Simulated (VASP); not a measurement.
These are PBE GGA, VASP's PBE PAW potentials (set 64) (plane waves; VASP) values and carry that method's errors.

The input files of a VASP run:

File KPOINTS:
```
kpoints
0
Gamma
4 4 4
```

INCAR:
```
ALGO=Normal
EDIFF=1E-6
ENCUT=500
GGA=PE
ISMEAR=0
LASPH=.TRUE.
LCHARG=.FALSE.
LREAL=.FALSE.
LWAVE=.TRUE.
NELM=100
PREC=Accurate
SIGMA=0.05
SYSTEM=C6Si2
```

### POSCAR
```
C6Si2
1
    4.5704698987     0.5884318146     0.5884318146
    0.5884318146     4.5704698987     0.5884318146
    0.5884318146     0.5884318146     4.5704698987
C Si
6 2
Direct
  0.9160724559   0.9789693890   0.9789693890
  0.3339275441   0.2710306110   0.2710306110
  0.4789693890   0.4160724559   0.9789693890
  0.7710306110   0.8339275441   0.2710306110
  0.4789693890   0.9789693890   0.4160724559
  0.7710306110   0.2710306110   0.8339275441
  0.0016897059   0.5016897059   0.5016897059
  0.2483102941   0.7483102941   0.7483102941
```

POTCAR, in this order: C Si (PBE.64 set). Program: vasp_std.

Output

### OUTCAR
```
 ion  position               nearest neighbor table
   1  0.916  0.979  0.979-   4 1.42   6 1.42   8 1.88
   2  0.334  0.271  0.271-   3 1.42   5 1.42   7 1.88
   3  0.479  0.416  0.979-   2 1.42   6 1.42   8 1.88
   4  0.771  0.834  0.271-   1 1.42   5 1.42   7 1.88
   5  0.479  0.979  0.416-   2 1.42   4 1.42   8 1.88
   6  0.771  0.271  0.834-   1 1.42   3 1.42   7 1.88
   7  0.002  0.502  0.502-   6 1.88   4 1.88   2 1.88   8 2.46
   8  0.248  0.748  0.748-   5 1.88   3 1.88   1 1.88   7 2.46
  LATTYP: Found a trigonal (rhomboedric) cell.
 ALAT       =     4.6456107344
 COS(alpha) =     0.2652743775
 Subroutine PRICEL returns:
 Original cell was already a primitive cell.
 Subroutine GETGRP returns: Found 12 space group operations
The static configuration has the point symmetry C_1h.
 The point group associated with its full space group is D_3d.
The dynamic configuration has the point symmetry C_1h.
 Subroutine INISYM returns: Found 12 space group operations
 Subroutine IBZKPT returns following result:
 Found     13 irreducible k-points:

 Following reciprocal coordinates:
            Coordinates               Weight
  0.000000  0.000000  0.000000      1.000000
  0.250000  0.000000  0.000000      6.000000
  0.500000  0.000000  0.000000      3.000000
  0.250000  0.250000  0.000000      6.000000
  0.500000  0.250000  0.000000     12.000000
 -0.250000  0.250000  0.000000      6.000000
  0.500000  0.500000  0.000000      3.000000
  0.250000  0.250000  0.250000      2.000000
  0.500000  0.250000  0.250000      6.000000
 -0.250000  0.250000  0.250000      6.000000
  0.500000  0.500000  0.250000      6.000000
 -0.250000  0.500000  0.250000      6.000000
  0.500000  0.500000  0.500000      1.000000
   k-points           NKPTS =     13   k-points in BZ     NKDIM =     13   number of bands    NBANDS=     21
   number of dos      NEDOS =    301   number of ions     NIONS =      8
   total plane-waves  NPLWV =  46656
...
```

File OSZICAR:
```
       N       E                     dE             d eps       ncg     rms          rms(c)
DAV:   1     0.113983479039E+03    0.11398E+03   -0.14691E+04   546   0.132E+03
DAV:   2    -0.591230560492E+02   -0.17311E+03   -0.16506E+03   746   0.247E+02
DAV:   3    -0.689720449976E+02   -0.98490E+01   -0.97086E+01   671   0.627E+01
DAV:   4    -0.691881529129E+02   -0.21611E+00   -0.21565E+00   677   0.103E+01
DAV:   5    -0.691960918740E+02   -0.79390E-02   -0.79347E-02   698   0.183E+00    0.139E+01
DAV:   6    -0.643587158476E+02    0.48374E+01   -0.11104E+01   591   0.182E+01    0.768E+00
DAV:   7    -0.638102599038E+02    0.54846E+00   -0.26512E+00   671   0.966E+00    0.313E+00
DAV:   8    -0.637656889220E+02    0.44571E-01   -0.14288E-01   680   0.248E+00    0.926E-01
DAV:   9    -0.637686907448E+02   -0.30018E-02   -0.28708E-02   716   0.107E+00    0.174E-01
DAV:  10    -0.637690544887E+02   -0.36374E-03   -0.21951E-03   656   0.289E-01    0.845E-02
DAV:  11    -0.637694206356E+02   -0.36615E-03   -0.55249E-04   684   0.153E-01    0.308E-02
DAV:  12    -0.637694354398E+02   -0.14804E-04   -0.43293E-05   671   0.445E-02    0.977E-03
DAV:  13    -0.637694369095E+02   -0.14697E-05   -0.14896E-05   684   0.239E-02    0.272E-03
DAV:  14    -0.637694372493E+02   -0.33989E-06   -0.11276E-06   453   0.761E-03
   1 F= -.63769437E+02 E0= -.63769437E+02  d E =-.315285E-16
```

**OUTCAR**
```
------------------------ aborting loop because EDIFF is reached ----------------------------------------
  FORCE on cell =-STRESS in cart. coord.  units (eV):
  Direction    XX          YY          ZZ          XY          YZ          ZX
  --------------------------------------------------------------------------------------
  Total        0.1141365      0.1141365      0.1141365     -0.0282319     -0.0282319     -0.0282319
  in kB        2.0065860      2.0065860      2.0065860     -0.4963333     -0.4963333     -0.4963333
  external PRESSURE =       2.0065860 kB  Pullay stress =       0.0000000 kB
  volume of cell :       91.13
      direct lattice vectors                 reciprocal lattice vectors
     4.570469899  0.588431815  0.588431815     0.225416366 -0.025711318 -0.025711318
     0.588431815  4.570469899  0.588431815    -0.025711318  0.225416366 -0.025711318
     0.588431815  0.588431815  4.570469899    -0.025711318 -0.025711318  0.225416366
 POSITION                                       TOTAL-FORCE (eV/Angst)
 -----------------------------------------------------------------------------------
      5.33900      5.58945      5.58945        -0.017301      0.006275      0.006275
      1.84517      1.59471      1.59471         0.017301     -0.006275     -0.006275
      3.01000      2.75954      5.00102         0.006275     -0.017301      0.006275
      4.17416      4.42462      2.18315        -0.006275      0.017301     -0.006275
      3.01000      5.00102      2.75954         0.006275      0.006275     -0.017301
      4.17416      2.18315      4.42462        -0.006275     -0.006275      0.017301
      0.59814      2.58916      2.58916         0.030043      0.030043      0.030043
      2.01555      4.00657      4.00657        -0.030043     -0.030043     -0.030043
 -----------------------------------------------------------------------------------
    total drift:                               -0.000000     -0.000000     -0.000000
  FREE ENERGIE OF THE ION-ELECTRON SYSTEM (eV)
  ---------------------------------------------------
  free  energy   TOTEN  =       -63.7694372493 eV

  energy  without entropy=      -63.7694372493  energy(sigma->0) =      -63.76943725
```
(Selected blocks of OUTCAR.)

OUTCAR:
```
 val. band max:        4.8778087279   @ k =   0.5000   0.5000   0.0000

 cond. band min:       5.7508655988   @ k =   0.0000   0.0000   0.0000


 Fermi energy:         5.1578411944

 k-point     1 :       0.0000    0.0000    0.0000
  band No.  band energies     occupation
      1     -12.3290      2.00000
      2      -8.7164      2.00000
      3      -8.7164      2.00000
      4      -5.5826      2.00000
      5      -5.5826      2.00000
      6      -5.4897      2.00000
      7      -3.1930      2.00000
      8      -1.5915      2.00000
      9       0.6259      2.00000
     10       1.0797      2.00000
     11       1.0797      2.00000
     12       2.0166      2.00000
     13       2.0358      2.00000
     14       2.0358      2.00000
     15       3.6362      2.00000
     16       3.6362      2.00000
     17       5.7509      0.00000
     18       5.7509      0.00000
     19       8.6829      0.00000
     20       8.8472      0.00000
     21       9.2734      0.00000

 k-point     2 :       0.2500    0.0000    0.0000
  band No.  band energies     occupation
      1     -12.1316      2.00000
      2      -9.3375      2.00000
      3      -8.7762      2.00000
      4      -5.9397      2.00000
      5      -5.2549      2.00000
      6      -4.6317      2.00000
      7      -2.2347      2.00000
      8      -1.9363      2.00000
      9      -0.2233      2.00000
     10       0.4504      2.00000
     11       0.9343      2.00000
     12       1.6921      2.00000
     13       1.9244      2.00000
     14       2.1777      2.00000
     15       2.8252      2.00000
     16       3.4177      2.00000
     17       6.3634      0.00000
     18       6.6539      0.00000
     19       9.3820      0.00000
     20       9.6193      0.00000
     21       9.6925      0.00000

 k-point     3 :       0.5000    0.0000    0.0000
  band No.  band energies     occupation
      1     -11.8630      2.00000
      2      -9.9238      2.00000
      3      -8.8307      2.00000
...
```
